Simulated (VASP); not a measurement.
Input:

```
ZrO2
1.0
    0.00000     2.51619     2.51619
    2.51619     0.00000     2.51619
    2.51619     2.51619     0.00000
Zr O
1 2
Direct
  0.00000   0.00000   0.00000
  0.25000   0.25000   0.25000
  0.75000   0.75000   0.75000
```

All values below come from LDA (Ceperley-Alder, Perdew-Zunger), VASP's LDA PAW potentials (set 64) (plane waves; VASP). Settings: 600 eV cut-off, 10×10×10 Γ-centred mesh, Gaussian smearing of 0.050 eV, potentials Zr_sv O.

Each row applies one change to this cell, which was relaxed at other settings and keeps the small stress of the first row; at a fixed cut-off the stress holds a Pulay part, so it need not integrate to ΔE exactly. Stress is in GPa, positive when the cell is compressed; gaps are those on the k-mesh, and 0.00 means metallic.

```csv
change,ΔE (meV/atom),σxx,σyy,σzz,"largest shear component, with its sign (GPa)",largest force (eV/Å),gap (eV)
none,0.0,-0.42,-0.42,-0.42,0.00,0.000,3.32
uniaxial strain of +0.5 % along z,0.4,-0.99,-0.99,-3.25,0.00,0.000,3.26
uniaxial strain of -0.5 % along z,0.5,0.18,0.18,2.48,0.00,0.000,3.27
uniaxial strain of +1.0 % along z,1.8,-1.54,-1.54,-6.03,0.00,0.000,3.20
uniaxial strain of -1.0 % along z,2.0,0.80,0.80,5.45,0.00,0.000,3.22
uniaxial strain of +1.5 % along z,4.1,-2.07,-2.07,-8.74,0.00,0.000,3.15
uniaxial strain of +2.0 % along z,7.2,-2.57,-2.57,-11.40,0.00,0.000,3.08
uniaxial strain of +2.5 % along z,11.3,-3.05,-3.05,-14.00,0.00,0.000,3.02
```

Failed runs are left out, and for metals the shear rows, which the mesh's noise covers.

The compound is ZrO2 in the fluorite structure, the high-temperature cubic form, which is unstable at 0 K; the monoclinic form is the stable one.
